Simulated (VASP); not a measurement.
# V in VASP: notebook

Runs on V. Level: PBE. Tasks: single point.

Everything below comes from runs of VASP 6.6.1. Logs are shortened: lines on timing, memory, paths and dates and some standing lists are left out, and cuts for length are marked.

**1. The cell of the first run**

The cell holds a slab with vacuum, 1 atom: a = 2.546 Å, b = 2.546 Å, c = 14.000 Å, α = 90.00°, β = 90.00°, γ = 90.00°.

**2. Single point, PBE, collinear spin, ferromagnetic start**

INCAR reads:

```
SYSTEM = V
ALGO = Normal
EDIFF = 1E-7
ENCUT = 520
GGA = PE
ISIF = 2
ISMEAR = -1
ISPIN = 2
LASPH = .True.
LCHARG = .False.
LMAXMIX = 4
LORBIT = 11
LREAL = .False.
LWAVE = .False.
MAGMOM = 0.562
NBANDS = 16
NELM = 150
NUPDOWN = 0.562
PREC = Accurate
SIGMA = 0.1
```

KPOINTS reads:

```
k-points
0
Gamma
  21 21 1
  0 0 0
```

POSCAR reads:

```
V
1.0
    2.5460000000      0.0000000000      0.0000000000
    0.0000000000      2.5460000000      0.0000000000
    0.0000000000      0.0000000000     14.0000000000
V
1
Direct
    0.0000000000      0.0000000000      0.5000000000
```

Potentials or basis: VASP PAW PBE potentials, release 64 (V_sv).

Command:

```
$ cat potpaw_PBE.64/V_sv/POTCAR > POTCAR
$ mpirun -np 1 vasp_std > vasp.out
```

OUTCAR:

```text
SYSTEM = V
   EDIFF = 1E-7
   ENCUT = 520
   GGA = PE
   ISIF = 2
   ISMEAR = -1
   ISPIN = 2
   LASPH = .True.
   LORBIT = 11
   LREAL = .False.
   NELM = 150
   NUPDOWN = 0.562
   PREC = Accurate

 ion  position               nearest neighbor table
   1  0.000  0.000  0.500-

  LATTYP: Found a simple tetragonal cell.
 ALAT       =     2.5460000000
 C/A-ratio  =     5.4988216811

  Lattice vectors:

 A1 = (   2.5460000000,   0.0000000000,   0.0000000000)
 A2 = (   0.0000000000,   2.5460000000,   0.0000000000)
 A3 = (   0.0000000000,   0.0000000000,  14.0000000000)

Analysis of symmetry for initial positions (statically):
=====================================================================
 Subroutine PRICEL returns:
 Original cell was already a primitive cell.

 Routine SETGRP: Setting up the symmetry group for a
 simple tetragonal supercell.

 Subroutine GETGRP returns: Found 16 space group operations
 (whereof 16 operations were pure point group operations)
 out of a pool of 16 trial point group operations.

The static configuration has the point symmetry D_4h.

Analysis of symmetry for dynamics (positions and initial velocities):
=====================================================================
 Subroutine PRICEL returns:
 Original cell was already a primitive cell.

 Routine SETGRP: Setting up the symmetry group for a
 simple tetragonal supercell.

 Subroutine GETGRP returns: Found 16 space group operations
 (whereof 16 operations were pure point group operations)
 out of a pool of 16 trial point group operations.

The dynamic configuration has the point symmetry D_4h.

Analysis of structural, dynamic, and magnetic symmetry:
=====================================================================
 Subroutine PRICEL returns:
 Original cell was already a primitive cell.

 Routine SETGRP: Setting up the symmetry group for a
 simple tetragonal supercell.

 Subroutine GETGRP returns: Found 16 space group operations
 (whereof 16 operations were pure point group operations)
 out of a pool of 16 trial point group operations.

The overall configuration has the point symmetry D_4h.

 Subroutine INISYM returns: Found 16 space group operations
 (whereof 16 operations are pure point group operations),
 and found     1 'primitive' translations

----------------------------------------------------------------------------------------

                                     Primitive cell

  volume of cell :      90.7496

  direct lattice vectors                    reciprocal lattice vectors
     2.546000000  0.000000000  0.000000000     0.392772977  0.000000000  0.000000000
     0.000000000  2.546000000  0.000000000     0.000000000  0.392772977  0.000000000
     0.000000000  0.000000000 14.000000000     0.000000000  0.000000000  0.071428571

  length of vectors
     2.546000000  2.546000000 14.000000000     0.392772977  0.392772977  0.071428571

  position of ions in fractional coordinates (direct lattice)
     0.000000000  0.000000000  0.500000000

  ion indices of the primitive-cell ions
   primitive index   ion index
                 1           1

----------------------------------------------------------------------------------------

 KPOINTS: k-points

Automatic generation of k-mesh.
 Grid dimensions read from file:
 generate k-points for:   21   21    1

 Generating k-lattice:

  Cartesian coordinates                     Fractional coordinates (reciprocal lattice)
     0.018703475  0.000000000  0.000000000     0.047619048  0.000000000  0.000000000
     0.000000000  0.018703475  0.000000000     0.000000000  0.047619048  0.000000000
     0.000000000  0.000000000  0.071428571     0.000000000  0.000000000  1.000000000

  Length of vectors
     0.018703475  0.018703475  0.071428571

  Shift w.r.t. Gamma in fractional coordinates (k-lattice)
     0.000000000  0.000000000  0.000000000

 Subroutine IBZKPT returns following result:
 ===========================================

 Found     66 irreducible k-points:

 Following reciprocal coordinates:
            Coordinates               Weight
  0.000000  0.000000  0.000000      1.000000
  0.047619  0.000000  0.000000      4.000000
  0.095238  0.000000  0.000000      4.000000
  0.142857  0.000000  0.000000      4.000000
  0.190476  0.000000  0.000000      4.000000
  0.238095  0.000000  0.000000      4.000000
[... 16 lines left out ...]
  0.142857  0.095238  0.000000      8.000000
  0.190476  0.095238  0.000000      8.000000
 [... further k-points ...]
   k-points           NKPTS =     66   k-points in BZ     NKDIM =     66   number of bands    NBANDS=     16
   number of dos      NEDOS =    301   number of ions     NIONS =      1
   total plane-waves  NPLWV =  43200
   dimension x,y,z NGX =    20 NGY =   20 NGZ =  108
   dimension x,y,z NGXF=    40 NGYF=   40 NGZF=  216
   ions per type =               1
   NGX,Y,Z   is equivalent  to a cutoff of  13.06, 13.06, 12.82 a.u.
   NGXF,Y,Z  is equivalent  to a cutoff of  26.12, 26.12, 25.65 a.u.
 SYSTEM =  V
   PREC   = accura    normal or accurate (medium, high low for compatibility)
   ISTART =      0    job   : 0-new  1-cont  2-samecut
   ICHARG =      2    charge: 1-file 2-atom 10-const
   ISPIN  =      2    spin polarized calculation?
   LNONCOLLINEAR =      F non collinear calculations
   LSORBIT =      F    spin-orbit coupling
   LASPH  =      T    aspherical Exc in radial PAW
   ENCUT  =  520.0 eV  38.22 Ry    6.18 a.u.   4.73  4.73 26.03*2*pi/ulx,y,z
   NELM   =    150;   NELMIN=  2; NELMDL= -5     # of ELM steps
   EDIFF  = 0.1E-06   stopping-criterion for ELM
   LREAL  =      F    real-space projection
   EDIFFG = 0.1E-05   stopping-criterion for IOM
   NSW    =      0    number of steps for IOM
   IBRION =     -1    ionic relax: 0-MD 1-quasi-New 2-CG
   NFREE  =      0    steps in history (QN), initial steepest desc. (CG)
   ISIF   =      2    stress and relaxation
   ISYM   =      2    0-nonsym 1-usesym 2-fastsym
   POTIM  = 0.5000    time-step for ionic-motion
   TEBEG  =    0.0;   TEEND  =   0.0 temperature during run
   PSTRESS=    0.0 pullay stress
   NELECT =      13.0000    total number of electrons
   NUPDOWN=       0.5620    fix difference up-down
   EMIN   =  10.00;   EMAX   =-10.00  energy-range for DOS
   EFERMI =   0.00;   METHOD = LEGACY
   ISMEAR =    -1;   SIGMA  =   0.10  broadening in eV -4-tet -1-fermi 0-gaus
   EFERMI_NEDOS =   21; number of points for ismear=-14 and -15
   IALGO  =     38    algorithm
   IMIX   =      4    mixing-type and parameters
     AMIX     =   0.40;   BMIX     =  1.00
     AMIX_MAG =   1.60;   BMIX_MAG =  1.00
  volume/ion in A,a.u.               =      90.75       612.41
  Fermi-wavevector in a.u.,A,eV,Ry     =   0.856593  1.618725  9.983288  0.733751
  Thomas-Fermi vector in A             =   1.973518
   LORBIT       =     11    0 simple, 1 ext, 2 COOP (PROOUT), +10 PAW based schemes
   GGA     = PE    functional components
   LHFCALC =     F    Hartree Fock is set to
   AEXX    =    0.0000 exact exchange contribution
   IVDW    =     0    specifies the selected vdW correction
   LEPSILON=     F    determine dielectric tensor
   LRPA    =     F    only Hartree local field effects (RPA)
 spin polarized calculation
  energy-cutoff  :      520.00
  volume of cell :       90.75
 maximum number of plane-waves:      2473
 NGX is ok and might be reduce to    20
   NGX =  9   NGY =  9   NGZ = 53

 number of electron      12.9999995 magnetization       0.5620000

 Free energy of the ion-electron system (eV)
  ---------------------------------------------------
  ext. energy  EPLUGINS =         0.00000000
  ---------------------------------------------------
  free energy    TOTEN  =        -6.50089962 eV

  energy without entropy =       -6.40871476  energy(sigma->0) =       -6.45480719

 E-fermi :  -2.2214     XC(G=0):  -3.4475

 val. band max:       -2.2141477977   @ k =   0.2381   0.1429   0.0000
 cond. band min:      -2.2094266269   @ k =   0.1905   0.1905   0.0000
 fundamental gap:      0.0047211708
 Fermi energy:        -2.2139346239

 spin component 1

 k-point     1 :       0.0000    0.0000    0.0000
  band No.  band energies     occupation
      1     -66.5224      1.00000
      2     -40.5541      1.00000
      3     -39.8675      1.00000
      4     -39.8675      1.00000
      5      -6.5192      1.00000
      6      -3.9965      1.00000
[... 8 lines left out ...]
     15       6.2658      0.00000
     16       7.1506      0.00000

 k-point     2 :       0.0476    0.0000    0.0000
  band No.  band energies     occupation
      1     -66.5202      1.00000
      2     -40.5523      1.00000
      3     -39.8840      1.00000
      4     -39.8661      1.00000
      5      -6.4538      1.00000
      6      -3.9597      1.00000
[... 8 lines left out ...]
     15       6.3276      0.00000
     16       7.1945      0.00000

 k-point     3 :       0.0952    0.0000    0.0000
  band No.  band energies     occupation
      1     -66.5135      1.00000
      2     -40.5470      1.00000
      3     -39.9318      1.00000
      4     -39.8621      1.00000
      5      -6.2622      1.00000
      6      -3.8508      1.00000
[... 8 lines left out ...]
     15       6.5108      0.00000
     16       7.3258      0.00000
[... 362 lines left out ...]
 k-point    23 :       0.1429    0.0952    0.0000
  band No.  band energies     occupation
      1     -66.4943      1.00000
      2     -40.5318      1.00000
      3     -40.0004      1.00000
      4     -39.9191      1.00000
      5      -5.7013      1.00000
      6      -3.5245      1.00000
[... 8 lines left out ...]
     15       7.0535      0.00000
     16       7.7264      0.00000

 k-point    24 :       0.1905    0.0952    0.0000
  band No.  band energies     occupation
      1     -66.4811      1.00000
      2     -40.5213      1.00000
      3     -40.0940      1.00000
      4     -39.9106      1.00000
      5      -5.3114      1.00000
      6      -3.2860      0.99998
[... 8 lines left out ...]
     15       7.4598      0.00000
     16       8.0339      0.00000

 [... further k-points ...]

 spin component 2

 k-point     1 :       0.0000    0.0000    0.0000
  band No.  band energies     occupation
      1     -66.1252      1.00000
      2     -40.0804      1.00000
      3     -39.5114      1.00000
      4     -39.5114      1.00000
      5      -6.2638      1.00000
      6      -3.6082      1.00000
[... 8 lines left out ...]
     15       6.3907      0.00000
     16       7.3316      0.00000

 k-point     2 :       0.0476    0.0000    0.0000
  band No.  band energies     occupation
      1     -66.1229      1.00000
      2     -40.0786      1.00000
      3     -39.5279      1.00000
      4     -39.5100      1.00000
      5      -6.1983      1.00000
      6      -3.5715      1.00000
[... 8 lines left out ...]
     15       6.4529      0.00000
     16       7.3752      0.00000

 k-point     3 :       0.0952    0.0000    0.0000
  band No.  band energies     occupation
      1     -66.1162      1.00000
      2     -40.0732      1.00000
      3     -39.5759      1.00000
      4     -39.5059      1.00000
      5      -6.0064      1.00000
      6      -3.4628      1.00000
[... 8 lines left out ...]
     15       6.6372      0.00000
     16       7.5061      0.00000
[... 362 lines left out ...]
 k-point    23 :       0.1429    0.0952    0.0000
  band No.  band energies     occupation
      1     -66.0969      1.00000
      2     -40.0578      1.00000
      3     -39.6448      1.00000
      4     -39.5631      1.00000
      5      -5.4455      1.00000
      6      -3.1369      0.99989
[... 8 lines left out ...]
     15       7.1832      0.00000
     16       7.9052      0.00000

 k-point    24 :       0.1905    0.0952    0.0000
  band No.  band energies     occupation
      1     -66.0836      1.00000
      2     -40.0472      1.00000
      3     -39.7387      1.00000
      4     -39.5545      1.00000
      5      -5.0532      1.00000
      6      -2.8995      0.99887
[... 8 lines left out ...]
     15       7.5912      0.00000
     16       8.2118      0.00000

 [... further k-points ...]

------------------------ aborting loop because EDIFF is reached ----------------------------------------

  FORCE on cell =-STRESS in cart. coord.  units (eV):
  Direction    XX          YY          ZZ          XY          YZ          ZX
  --------------------------------------------------------------------------------------
  -------------------------------------------------------------------------------------
  Total       -3.0198456     -3.0198456     -0.0065183      0.0000000      0.0000000      0.0000000
  in kB      -53.3151325    -53.3151325     -0.1150801      0.0000000      0.0000000      0.0000000
  external PRESSURE =     -35.5817817 kB  Pullay stress =       0.0000000 kB

 VOLUME and BASIS-vectors are now :
 -----------------------------------------------------------------------------
  energy-cutoff  :      520.00
  volume of cell :       90.75
      direct lattice vectors                 reciprocal lattice vectors
     2.546000000  0.000000000  0.000000000     0.392772977  0.000000000  0.000000000
     0.000000000  2.546000000  0.000000000     0.000000000  0.392772977  0.000000000
     0.000000000  0.000000000 14.000000000     0.000000000  0.000000000  0.071428571

 POSITION                                       TOTAL-FORCE (eV/Angst)
 -----------------------------------------------------------------------------------
      0.00000      0.00000      7.00000         0.000000      0.000000      0.000000
 -----------------------------------------------------------------------------------
    total drift:                               -0.000000      0.000000      0.000000

  FREE ENERGIE OF THE ION-ELECTRON SYSTEM (eV)
  ---------------------------------------------------
  free  energy   TOTEN  =        -6.5008996204 eV

  energy  without entropy=       -6.4087147592  energy(sigma->0) =       -6.45480719

 total charge

# of ion       s       p       d       tot
------------------------------------------
    1        2.303   6.077   3.055  11.435

 magnetization (x)

# of ion       s       p       d       tot
------------------------------------------
    1        0.005   0.016   0.396   0.418
```

Run time: 2.8 min. Hardware: 1 thread of AMD EPYC 9R45 (Zen 5), shared host; peak memory 0.28 GiB.

Results:

- Free energy: -6.5009 eV
- Net moment: 0.56 μB per cell
- Site moments: V +0.42 μB
- Valence electrons inside the program's atomic spheres: V 11.44

Caveat: the total moment is fixed, so each spin has its own Fermi level.

**3. Single point, PBE, collinear spin, ferromagnetic start**

INCAR reads:

```
PREC = Accurate
ENCUT = 520
EDIFF = 1E-6
ISMEAR = -1
SIGMA = 0.1
LREAL = F
LASPH = T
NELM = 150
ALGO = Normal
ISIF = 2
LWAVE = F
LCHARG = F
ISPIN = 2
MAGMOM = 0.788
LORBIT = 11
NUPDOWN = 0.788
LMAXMIX = 4
GGA = PE
NBANDS = 16
```

KPOINTS reads:

```
regular mesh
0
Gamma
  21 21 1
```

POSCAR is that of step 2.

Potentials or basis: VASP PAW PBE potentials, release 64 (V_sv).

Command:

```
$ cat potpaw_PBE.64/V_sv/POTCAR > POTCAR
$ mpirun -np 1 vasp_std > vasp.out
```

Wall time 2.7 min (1 thread of AMD EPYC 9R45 (Zen 5), shared host); peak memory 0.28 GiB.

The run converged. Its results:

```
Free energy                                           : -6.4997 eV
Net moment                                            : 0.79 μB per cell
Site moments                                          : V +0.59 μB
Valence electrons inside the program's atomic spheres : V 11.44
```

Caveat: the total moment is fixed, so each spin has its own Fermi level.
